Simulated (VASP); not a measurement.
# NiTe2 (Fm-3m) in VASP: single point with PBE

Aim: the single point of NiTe2 with PBE.

Program: VASP 6.6.1. These are calculated values, not measurements. Logs are shortened: lines on timing, memory, paths and dates and some standing lists are left out, and cuts for length are marked.

### Step 1. The cell of the first run

It takes space group Fm-3m (No. 225, cubic). The conventional cell has a = 6.545 Å, b = 6.545 Å, c = 6.545 Å, α = 90.00°, β = 90.00°, γ = 90.00°. Ni (site symmetry m-3m) has 8 Te at 2.83 Å within 3.7 Å. Within 3.7 Å of Te (site symmetry -43m) lie 4 Ni at 2.83 Å and 6 Te at 3.27 Å.

### Step 2. Single point, PBE

INCAR

```
PREC = Accurate
ENCUT = 600
EDIFF = 1E-6
ISMEAR = -1
SIGMA = 0.02
LREAL = False
LASPH = True
NELM = 120
ALGO = Normal
ISIF = 2
LWAVE = False
LCHARG = False
GGA = PE
NBANDS = 18
GGA_COMPAT = False
```

KPOINTS

```
regular mesh
0
Gamma
  6 6 6
```

POSCAR

```
NiTe2
1.0
    0.0000000000      3.2727162522      3.2727162522
    3.2727162522      0.0000000000      3.2727162522
    3.2727162522      3.2727162522      0.0000000000
Ni Te
1 2
Direct
    0.0000000000      0.0000000000      0.0000000000
    0.2500000000      0.2500000000      0.2500000000
    0.7500000000      0.7500000000      0.7500000000
```

Potentials or basis: VASP PAW PBE potentials, release 64 (Ni, Te).

Run with:

```sh
> cat potpaw_PBE.64/Ni/POTCAR potpaw_PBE.64/Te/POTCAR > POTCAR
> mpirun -np 1 vasp_std > vasp.out
```

OUTCAR:

```text
PREC = Accurate
   ENCUT = 600
   EDIFF = 1E-6
   ISMEAR = -1
   LREAL = False
   LASPH = True
   NELM = 120
   ISIF = 2
   GGA = PE

 ion  position               nearest neighbor table
   1  0.000  0.000  0.000-   3 2.83   3 2.83   3 2.83   2 2.83   2 2.83   2 2.83   3 2.83   2 2.83

   2  0.250  0.250  0.250-   1 2.83   1 2.83   1 2.83   1 2.83   3 3.27   3 3.27   3 3.27   3 3.27
                             3 3.27   3 3.27
   3  0.750  0.750  0.750-   1 2.83   1 2.83   1 2.83   1 2.83   2 3.27   2 3.27   2 3.27   2 3.27
                             2 3.27   2 3.27

  LATTYP: Found a face centered cubic cell.
 ALAT       =     6.5454325044

  Lattice vectors:

 A1 = (   0.0000000000,   3.2727162522,   3.2727162522)
 A2 = (   3.2727162522,   0.0000000000,   3.2727162522)
 A3 = (   3.2727162522,   3.2727162522,   0.0000000000)

Analysis of symmetry for initial positions (statically):
=====================================================================
 Subroutine PRICEL returns:
 Original cell was already a primitive cell.

 Routine SETGRP: Setting up the symmetry group for a
 face centered cubic supercell.

 Subroutine GETGRP returns: Found 48 space group operations
 (whereof 48 operations were pure point group operations)
 out of a pool of 48 trial point group operations.

The static configuration has the point symmetry O_h .

Analysis of symmetry for dynamics (positions and initial velocities):
=====================================================================
 Subroutine PRICEL returns:
 Original cell was already a primitive cell.

 Routine SETGRP: Setting up the symmetry group for a
 face centered cubic supercell.

 Subroutine GETGRP returns: Found 48 space group operations
 (whereof 48 operations were pure point group operations)
 out of a pool of 48 trial point group operations.

The dynamic configuration has the point symmetry O_h .

 Subroutine INISYM returns: Found 48 space group operations
 (whereof 48 operations are pure point group operations),
 and found     1 'primitive' translations

----------------------------------------------------------------------------------------

                                     Primitive cell

  volume of cell :      70.1060

  direct lattice vectors                    reciprocal lattice vectors
     0.000000000  3.272716252  3.272716252    -0.152778292  0.152778292  0.152778292
     3.272716252  0.000000000  3.272716252     0.152778292 -0.152778292  0.152778292
     3.272716252  3.272716252  0.000000000     0.152778292  0.152778292 -0.152778292

  length of vectors
     4.628319710  4.628319710  4.628319710     0.264619764  0.264619764  0.264619764

  position of ions in fractional coordinates (direct lattice)
     0.000000000  0.000000000  0.000000000
     0.250000000  0.250000000  0.250000000
     0.750000000  0.750000000  0.750000000

  ion indices of the primitive-cell ions
   primitive index   ion index
                 1           1
                 2           2
                 3           3

----------------------------------------------------------------------------------------

 KPOINTS: regular mesh

Automatic generation of k-mesh.
 Grid dimensions read from file:
 generate k-points for:    6    6    6

 Generating k-lattice:

  Cartesian coordinates                     Fractional coordinates (reciprocal lattice)
    -0.025463049  0.025463049  0.025463049     0.166666667  0.000000000  0.000000000
     0.025463049 -0.025463049  0.025463049     0.000000000  0.166666667  0.000000000
     0.025463049  0.025463049 -0.025463049     0.000000000  0.000000000  0.166666667

  Length of vectors
     0.044103294  0.044103294  0.044103294

  Shift w.r.t. Gamma in fractional coordinates (k-lattice)
     0.000000000  0.000000000  0.000000000

 Subroutine IBZKPT returns following result:
 ===========================================

 Found     16 irreducible k-points:

 Following reciprocal coordinates:
            Coordinates               Weight
  0.000000  0.000000  0.000000      1.000000
  0.166667  0.000000  0.000000      8.000000
  0.333333  0.000000  0.000000      8.000000
  0.500000  0.000000  0.000000      4.000000
  0.166667  0.166667  0.000000      6.000000
  0.333333  0.166667  0.000000     24.000000
[... 8 lines left out ...]
 -0.333333  0.333333  0.166667     24.000000
 -0.333333  0.500000  0.166667     12.000000
   k-points           NKPTS =     16   k-points in BZ     NKDIM =     16   number of bands    NBANDS=     18
   number of dos      NEDOS =    301   number of ions     NIONS =      3
   total plane-waves  NPLWV =  64000
   dimension x,y,z NGX =    40 NGY =   40 NGZ =   40
   dimension x,y,z NGXF=    80 NGYF=   80 NGZF=   80
   ions per type =               1   2
   NGX,Y,Z   is equivalent  to a cutoff of  14.37, 14.37, 14.37 a.u.
   NGXF,Y,Z  is equivalent  to a cutoff of  28.74, 28.74, 28.74 a.u.
 SYSTEM =  unknown system
   PREC   = accura    normal or accurate (medium, high low for compatibility)
   ISTART =      0    job   : 0-new  1-cont  2-samecut
   ICHARG =      2    charge: 1-file 2-atom 10-const
   ISPIN  =      1    spin polarized calculation?
   LNONCOLLINEAR =      F non collinear calculations
   LSORBIT =      F    spin-orbit coupling
   LASPH  =      T    aspherical Exc in radial PAW
   ENCUT  =  600.0 eV  44.10 Ry    6.64 a.u.   9.24  9.24  9.24*2*pi/ulx,y,z
   NELM   =    120;   NELMIN=  2; NELMDL= -5     # of ELM steps
   EDIFF  = 0.1E-05   stopping-criterion for ELM
   LREAL  =      F    real-space projection
   EDIFFG = 0.1E-04   stopping-criterion for IOM
   NSW    =      0    number of steps for IOM
   IBRION =     -1    ionic relax: 0-MD 1-quasi-New 2-CG
   NFREE  =      0    steps in history (QN), initial steepest desc. (CG)
   ISIF   =      2    stress and relaxation
   ISYM   =      2    0-nonsym 1-usesym 2-fastsym
   POTIM  = 0.5000    time-step for ionic-motion
   TEBEG  =    0.0;   TEEND  =   0.0 temperature during run
   PSTRESS=    0.0 pullay stress
   NELECT =      22.0000    total number of electrons
   NUPDOWN=      -1.0000    fix difference up-down
   EMIN   =  10.00;   EMAX   =-10.00  energy-range for DOS
   EFERMI =   0.00;   METHOD = LEGACY
   ISMEAR =    -1;   SIGMA  =   0.02  broadening in eV -4-tet -1-fermi 0-gaus
   EFERMI_NEDOS =   21; number of points for ismear=-14 and -15
   IALGO  =     38    algorithm
   IMIX   =      4    mixing-type and parameters
     AMIX     =   0.40;   BMIX     =  1.00
     AMIX_MAG =   1.60;   BMIX_MAG =  1.00
  volume/ion in A,a.u.               =      23.37       157.70
  Fermi-wavevector in a.u.,A,eV,Ry     =   1.112493  2.102307 16.839130  1.237641
  Thomas-Fermi vector in A             =   2.249068
   LORBIT       =      0    0 simple, 1 ext, 2 COOP (PROOUT), +10 PAW based schemes
   GGA     = PE    functional components
   LHFCALC =     F    Hartree Fock is set to
   AEXX    =    0.0000 exact exchange contribution
   IVDW    =     0    specifies the selected vdW correction
   LEPSILON=     F    determine dielectric tensor
   LRPA    =     F    only Hartree local field effects (RPA)
 non-spin polarized calculation
  energy-cutoff  :      600.00
  volume of cell :       70.11
 maximum number of plane-waves:      2362
 NGX is ok and might be reduce to    40
   NGX = 19   NGY = 19   NGZ = 19

 number of electron      21.9999992 magnetization

 Free energy of the ion-electron system (eV)
  ---------------------------------------------------
  ext. energy  EPLUGINS =         0.00000000
  ---------------------------------------------------
  free energy    TOTEN  =       -11.38656228 eV

  energy without entropy =      -11.38140601  energy(sigma->0) =      -11.38398414

 E-fermi :   8.2521     XC(G=0): -10.3011

 val. band max:        8.2457708289   @ k =  -0.3333   0.1667   0.0000
 cond. band min:       8.3012215193   @ k =   0.3333   0.1667   0.0000
 fundamental gap:      0.0554506904
 Fermi energy:         8.2520546123

 k-point     1 :       0.0000    0.0000    0.0000
  band No.  band energies     occupation
      1      -5.9297      2.00000
      2      -0.8970      2.00000
      3       3.6893      2.00000
      4       3.6893      2.00000
      5       3.6893      2.00000
      6       6.4574      2.00000
[... 10 lines left out ...]
     17      11.2888      0.00000
     18      13.9136      0.00000

 k-point     2 :       0.1667    0.0000    0.0000
  band No.  band energies     occupation
      1      -5.6904      2.00000
      2      -1.4589      2.00000
      3       3.8037      2.00000
      4       3.8037      2.00000
      5       4.1555      2.00000
      6       6.2644      2.00000
[... 10 lines left out ...]
     17      13.0434      0.00000
     18      14.8631      0.00000

 k-point     3 :       0.3333    0.0000    0.0000
  band No.  band energies     occupation
      1      -4.9973      2.00000
      2      -2.6531      2.00000
      3       4.1399      2.00000
      4       4.1399      2.00000
      5       4.6487      2.00000
      6       5.6283      2.00000
[... 10 lines left out ...]
     17      15.6231      0.00000
     18      17.0945      0.00000

 k-point     4 :       0.5000    0.0000    0.0000
  band No.  band energies     occupation
      1      -3.9955      2.00000
      2      -3.8637      2.00000
      3       4.4624      2.00000
      4       4.4937      2.00000
      5       4.4937      2.00000
      6       5.1773      2.00000
[... 10 lines left out ...]
     17      14.4701      0.00000
     18      16.1968      0.00000

 k-point     5 :       0.1667    0.1667    0.0000
  band No.  band energies     occupation
      1      -5.6158      2.00000
      2      -1.5265      2.00000
      3       3.4998      2.00000
      4       3.4998      2.00000
      5       4.8950      2.00000
      6       5.2302      2.00000
[... 10 lines left out ...]
     17      12.5555      0.00000
     18      14.1005      0.00000

 k-point     6 :       0.3333    0.1667    0.0000
  band No.  band energies     occupation
      1      -5.0939      2.00000
      2      -2.3147      2.00000
      3       3.4836      2.00000
      4       3.4870      2.00000
      5       3.8940      2.00000
      6       5.8555      2.00000
[... 10 lines left out ...]
     17      14.4887      0.00000
     18      15.2746      0.00000

 k-point     7 :       0.5000    0.1667    0.0000
  band No.  band energies     occupation
      1      -4.2058      2.00000
      2      -3.4295      2.00000
      3       2.9687      2.00000
      4       3.7304      2.00000
      5       3.8233      2.00000
      6       5.7143      2.00000
[... 10 lines left out ...]
     17      15.1179      0.00000
     18      16.5317      0.00000

 k-point     8 :      -0.3333    0.1667    0.0000
  band No.  band energies     occupation
      1      -4.5105      2.00000
      2      -3.1146      2.00000
      3       2.7737      2.00000
      4       4.2240      2.00000
      5       4.5014      2.00000
      6       5.0167      2.00000
[... 10 lines left out ...]
     17      15.2734      0.00000
     18      15.7959      0.00000

 k-point     9 :      -0.1667    0.1667    0.0000
  band No.  band energies     occupation
      1      -5.3052      2.00000
      2      -2.0977      2.00000
      3       3.1552      2.00000
      4       4.3169      2.00000
      5       5.1280      2.00000
      6       5.2575      2.00000
[... 10 lines left out ...]
     17      13.6837      0.00000
     18      15.9666      0.00000

 k-point    10 :       0.3333    0.3333    0.0000
  band No.  band energies     occupation
      1      -4.8051      2.00000
      2      -2.3610      2.00000
      3       2.4050      2.00000
      4       3.1305      2.00000
      5       3.1305      2.00000
      6       6.2881      2.00000
[... 10 lines left out ...]
     17      14.9732      0.00000
     18      14.9732      0.00000

 k-point    11 :       0.5000    0.3333    0.0000
  band No.  band energies     occupation
      1      -4.2460      2.00000
      2      -2.9084      2.00000
      3       1.5881      2.00000
      4       3.1098      2.00000
      5       3.1814      2.00000
      6       6.0201      2.00000
[... 10 lines left out ...]
     17      15.8989      0.00000
     18      15.9115      0.00000

 k-point    12 :      -0.3333    0.3333    0.0000
  band No.  band energies     occupation
      1      -3.7357      2.00000
      2      -3.6343      2.00000
      3       1.7072      2.00000
      4       3.4298      2.00000
      5       3.6697      2.00000
      6       5.5960      2.00000
[... 10 lines left out ...]
     17      15.6127      0.00000
     18      17.2639      0.00000

 k-point    13 :       0.5000    0.5000    0.0000
  band No.  band energies     occupation
      1      -4.2182      2.00000
      2      -2.6780      2.00000
      3       1.0693      2.00000
      4       2.9528      2.00000
      5       2.9528      2.00000
      6       6.0862      2.00000
[... 10 lines left out ...]
     17      16.3399      0.00000
     18      16.3429      0.00000

 k-point    14 :       0.5000    0.3333    0.1667
  band No.  band energies     occupation
      1      -4.5046      2.00000
      2      -2.8862      2.00000
      3       2.4342      2.00000
      4       2.8530      2.00000
      5       4.2346      2.00000
      6       5.6389      2.00000
[... 10 lines left out ...]
     17      14.8786      0.00000
     18      15.9170      0.00000

 k-point    15 :      -0.3333    0.3333    0.1667
  band No.  band energies     occupation
      1      -3.7061      2.00000
      2      -3.6661      2.00000
      3       1.9886      2.00000
      4       2.5047      2.00000
      5       4.8820      2.00000
      6       5.1054      2.00000
[... 10 lines left out ...]
     17      15.7810      0.00000
     18      16.3061      0.00000

 k-point    16 :      -0.3333    0.5000    0.1667
  band No.  band energies     occupation
      1      -3.9279      2.00000
      2      -3.1910      2.00000
      3       1.3500      2.00000
      4       2.3816      2.00000
      5       4.0836      2.00000
      6       5.7515      2.00000
[... 10 lines left out ...]
     17      16.0343      0.00000
     18      17.5278      0.00000

------------------------ aborting loop because EDIFF is reached ----------------------------------------

  FORCE on cell =-STRESS in cart. coord.  units (eV):
  Direction    XX          YY          ZZ          XY          YZ          ZX
  --------------------------------------------------------------------------------------
  -------------------------------------------------------------------------------------
  Total        0.2913341      0.2913341      0.2913341      0.0000000      0.0000000      0.0000000
  in kB        6.6580467      6.6580467      6.6580467      0.0000000      0.0000000      0.0000000
  external PRESSURE =       6.6580467 kB  Pullay stress =       0.0000000 kB

 VOLUME and BASIS-vectors are now :
 -----------------------------------------------------------------------------
  energy-cutoff  :      600.00
  volume of cell :       70.11
      direct lattice vectors                 reciprocal lattice vectors
     0.000000000  3.272716252  3.272716252    -0.152778292  0.152778292  0.152778292
     3.272716252  0.000000000  3.272716252     0.152778292 -0.152778292  0.152778292
     3.272716252  3.272716252  0.000000000     0.152778292  0.152778292 -0.152778292

 POSITION                                       TOTAL-FORCE (eV/Angst)
 -----------------------------------------------------------------------------------
      0.00000      0.00000      0.00000         0.000000      0.000000      0.000000
      1.63636      1.63636      1.63636        -0.000000     -0.000000     -0.000000
      4.90907      4.90907      4.90907         0.000000      0.000000      0.000000
 -----------------------------------------------------------------------------------
    total drift:                               -0.000000      0.000000      0.000000

  FREE ENERGIE OF THE ION-ELECTRON SYSTEM (eV)
  ---------------------------------------------------
  free  energy   TOTEN  =       -11.3865622761 eV

  energy  without entropy=      -11.3814060054  energy(sigma->0) =      -11.38398414
```

Wall time 33 s (1 thread of Intel Xeon (Emerald Rapids), shared host); peak memory 0.25 GiB.

What came out:

| Quantity | Value |
| --- | --- |
| Free energy | -11.3866 eV |
| Pressure | 0.7 GPa |
| Band gap on the k mesh | zero (bands 11 and 12 overlap by 1.30 eV) |

Caveat: the structure was generated, so it needn't be the stable form of NiTe2; spin-orbit coupling is left out, which moves the levels of the heavy elements.

The gap in the log of VASP goes by the Fermi energy; the results here count the filled bands.